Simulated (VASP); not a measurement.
# YN (I4/mmm) in VASP: single point with PBE

Aim: the single point of YN with PBE.

Program: VASP 6.6.1. These are calculated values, not measurements. Logs are shortened: lines on timing, memory, paths and dates and some standing lists are left out, and cuts for length are marked.

**1. The crystal as given**

The structure is tetragonal, space group I4/mmm (No. 139). The conventional cell has a = 3.422 Å, b = 3.422 Å, c = 4.942 Å, α = 90.00°, β = 90.00°, γ = 90.00°. N (site symmetry 4/mmm) is surrounded by 6 Y at 2.42 to 2.47 Å. Y (site symmetry 4/mmm) is surrounded by 6 N at 2.42 to 2.47 Å.

The cell was built by a generator and needn't be a form met in nature.

**2. Single point, PBE**

INCAR

```
SYSTEM = YN
PREC = Accurate
ENCUT = 520
EDIFF = 1E-7
ISMEAR = 0
SIGMA = 0.01
LREAL = .False.
LASPH = .True.
NELM = 80
ALGO = Normal
ISIF = 2
LWAVE = .False.
LCHARG = .False.
GGA = PE
NBANDS = 24
```

KPOINTS

```
Automatic mesh
0
Gamma
  8 8 6
  0 0 0
```

POSCAR

```
YN
1.0
    3.4220000000      0.0000000000      0.0000000000
    0.0000000000      3.4220000000      0.0000000000
    0.0000000000      0.0000000000      4.9421851509
N Y
2 2
Direct
    0.0000000000      0.0000000000      0.0000000000
    0.5000000000      0.5000000000      0.5000000000
    0.5000000000      0.5000000000      0.0000000000
    0.0000000000      0.0000000000      0.5000000000
```

Potentials or basis: VASP PAW PBE potentials, release 64 (N, Y_sv).

Command:

```console
$ cat potpaw_PBE.64/N/POTCAR potpaw_PBE.64/Y_sv/POTCAR > POTCAR
$ mpirun -np 1 vasp_std > vasp.out
```

OUTCAR:

```text
SYSTEM = YN
   PREC = Accurate
   ENCUT = 520
   EDIFF = 1E-7
   ISMEAR = 0
   LREAL = .False.
   LASPH = .True.
   NELM = 80
   ISIF = 2
   GGA = PE

 ion  position               nearest neighbor table
   1  0.000  0.000  0.000-   3 2.42   3 2.42   3 2.42   3 2.42   4 2.47   4 2.47
   2  0.500  0.500  0.500-   4 2.42   4 2.42   4 2.42   4 2.42   3 2.47   3 2.47
   3  0.500  0.500  0.000-   1 2.42   1 2.42   1 2.42   1 2.42   2 2.47   2 2.47   4 3.46   4 3.46
                             4 3.46   4 3.46   4 3.46   4 3.46   4 3.46   4 3.46
   4  0.000  0.000  0.500-   2 2.42   2 2.42   2 2.42   2 2.42   1 2.47   1 2.47   3 3.46   3 3.46
                             3 3.46   3 3.46   3 3.46   3 3.46   3 3.46   3 3.46

  LATTYP: Found a simple tetragonal cell.
 ALAT       =     3.4220000000
 C/A-ratio  =     1.4442387934

  Lattice vectors:

 A1 = (   3.4220000000,   0.0000000000,   0.0000000000)
 A2 = (   0.0000000000,   3.4220000000,   0.0000000000)
 A3 = (   0.0000000000,   0.0000000000,   4.9421851509)

Analysis of symmetry for initial positions (statically):
=====================================================================
 Subroutine PRICEL returns following result:

  LATTYP: Found a body centered tetragonal cell.
 ALAT       =     3.4220000000
 C/A-ratio  =     1.4442387934

  Lattice vectors:

 A1 = (   1.7110000000,  -1.7110000000,  -2.4710925755)
 A2 = (  -1.7110000000,   1.7110000000,  -2.4710925755)
 A3 = (   1.7110000000,   1.7110000000,   2.4710925755)

   2 primitive cells build up your supercell.

 Routine SETGRP: Setting up the symmetry group for a
 simple tetragonal supercell.

 Subroutine GETGRP returns: Found 16 space group operations
 (whereof 16 operations were pure point group operations)
 out of a pool of 16 trial point group operations.

The static configuration has the point symmetry D_4h.

Analysis of symmetry for dynamics (positions and initial velocities):
=====================================================================
 Subroutine PRICEL returns following result:

  LATTYP: Found a body centered tetragonal cell.
 ALAT       =     3.4220000000
 C/A-ratio  =     1.4442387934

  Lattice vectors:

 A1 = (   1.7110000000,  -1.7110000000,  -2.4710925755)
 A2 = (  -1.7110000000,   1.7110000000,  -2.4710925755)
 A3 = (   1.7110000000,   1.7110000000,   2.4710925755)

   2 primitive cells build up your supercell.

 Routine SETGRP: Setting up the symmetry group for a
 simple tetragonal supercell.

[... 99 lines left out ...]
   LNONCOLLINEAR =      F non collinear calculations
   LSORBIT =      F    spin-orbit coupling
   LASPH  =      T    aspherical Exc in radial PAW
   ENCUT  =  520.0 eV  38.22 Ry    6.18 a.u.   6.36  6.36  9.19*2*pi/ulx,y,z
   NELM   =     80;   NELMIN=  2; NELMDL= -5     # of ELM steps
   EDIFF  = 0.1E-06   stopping-criterion for ELM
   LREAL  =      F    real-space projection
   EDIFFG = 0.1E-05   stopping-criterion for IOM
   NSW    =      0    number of steps for IOM
   IBRION =     -1    ionic relax: 0-MD 1-quasi-New 2-CG
   NFREE  =      0    steps in history (QN), initial steepest desc. (CG)
   ISIF   =      2    stress and relaxation
   ISYM   =      2    0-nonsym 1-usesym 2-fastsym
   POTIM  = 0.5000    time-step for ionic-motion
   TEBEG  =    0.0;   TEEND  =   0.0 temperature during run
   PSTRESS=    0.0 pullay stress
   NELECT =      32.0000    total number of electrons
   NUPDOWN=      -1.0000    fix difference up-down
   EMIN   =  10.00;   EMAX   =-10.00  energy-range for DOS
   EFERMI =   0.00;   METHOD = LEGACY
   ISMEAR =     0;   SIGMA  =   0.01  broadening in eV -4-tet -1-fermi 0-gaus
   EFERMI_NEDOS =   21; number of points for ismear=-14 and -15
   IALGO  =     38    algorithm
   IMIX   =      4    mixing-type and parameters
     AMIX     =   0.40;   BMIX     =  1.00
     AMIX_MAG =   1.60;   BMIX_MAG =  1.00
  volume/ion in A,a.u.               =      14.47        97.64
  Fermi-wavevector in a.u.,A,eV,Ry     =   1.343688  2.539202 24.565289  1.805498
  Thomas-Fermi vector in A             =   2.471742
   LORBIT       =      0    0 simple, 1 ext, 2 COOP (PROOUT), +10 PAW based schemes
   GGA     = PE    functional components
   LHFCALC =     F    Hartree Fock is set to
   AEXX    =    0.0000 exact exchange contribution
   IVDW    =     0    specifies the selected vdW correction
   LEPSILON=     F    determine dielectric tensor
   LRPA    =     F    only Hartree local field effects (RPA)
 non-spin polarized calculation
 Gauss-broadening in eV      SIGMA  =   0.01
  energy-cutoff  :      520.00
  volume of cell :       57.87
 maximum number of plane-waves:      1586
 NGX is ok and might be reduce to    28
   NGX = 13   NGY = 13   NGZ = 19

 number of electron      31.9999998 magnetization

 Free energy of the ion-electron system (eV)
  ---------------------------------------------------
  ext. energy  EPLUGINS =         0.00000000
  ---------------------------------------------------
  free energy    TOTEN  =       -36.43209479 eV

  energy without entropy =      -36.43209479  energy(sigma->0) =      -36.43209479

 E-fermi :   4.3111     XC(G=0): -11.2915

 val. band max:        4.2430473717   @ k =   0.0000   0.0000   0.0000
 cond. band min:       4.3655017628   @ k =   0.5000   0.5000   0.0000
 fundamental gap:      0.1224543911
 Fermi energy:         4.3111266725

 k-point     1 :       0.0000    0.0000    0.0000
  band No.  band energies     occupation
      1     -36.5777      2.00000
      2     -36.4208      2.00000
      3     -17.0936      2.00000
      4     -16.5219      2.00000
      5     -16.5219      2.00000
      6     -16.2260      2.00000
[... 637 lines left out ...]
     23      11.4989      0.00000
     24      11.4989      0.00000

 [... further k-points ...]
[... 5 lines left out ...]
  --------------------------------------------------------------------------------------
  -------------------------------------------------------------------------------------
  Total        1.8339338      1.8339338     -0.0721356      0.0000000      0.0000000     -0.0000000
  in kB       50.7709413     50.7709413     -1.9970153      0.0000000      0.0000000     -0.0000000
  external PRESSURE =      33.1816224 kB  Pullay stress =       0.0000000 kB

 VOLUME and BASIS-vectors are now :
 -----------------------------------------------------------------------------
  energy-cutoff  :      520.00
  volume of cell :       57.87
      direct lattice vectors                 reciprocal lattice vectors
     3.422000000  0.000000000  0.000000000     0.292226768  0.000000000  0.000000000
     0.000000000  3.422000000  0.000000000     0.000000000  0.292226768  0.000000000
     0.000000000  0.000000000  4.942185151     0.000000000  0.000000000  0.202339647

 POSITION                                       TOTAL-FORCE (eV/Angst)
 -----------------------------------------------------------------------------------
      0.00000      0.00000      0.00000         0.000000      0.000000     -0.000000
      1.71100      1.71100      2.47109         0.000000      0.000000      0.000000
      1.71100      1.71100      0.00000        -0.000000     -0.000000     -0.000000
      0.00000      0.00000      2.47109         0.000000      0.000000     -0.000000
 -----------------------------------------------------------------------------------
    total drift:                                0.000000      0.000000      0.000000

  FREE ENERGIE OF THE ION-ELECTRON SYSTEM (eV)
  ---------------------------------------------------
  free  energy   TOTEN  =       -36.4320947850 eV

  energy  without entropy=      -36.4320947850  energy(sigma->0) =      -36.43209479
```

stdout:

```text
POSCAR found type information on POSCAR N Y
 POSCAR found :  2 types and       4 ions
 scaLAPACK will be used
 LDA part: xc-table for (Slater+PW92), standard interpolation
 POSCAR, INCAR and KPOINTS ok, starting setup
 FFT: planning ... GRIDC
 FFT: planning ... GRID_SOFT
 FFT: planning ... GRID
 WAVECAR not read
 entering main loop
```

Run time: 58 s. Hardware: 1 thread of Intel Xeon Platinum 8488C (Sapphire Rapids), shared host; peak memory 0.24 GiB.

Results:

```
Free energy            : -36.4321 eV
Pressure               : 3.3 GPa
Band gap on the k mesh : 0.12 eV
```

Stress tensor (GPa, compression positive):
```
 5.08  0.00  0.00
 0.00  5.08  0.00
 0.00  0.00 -0.20
```
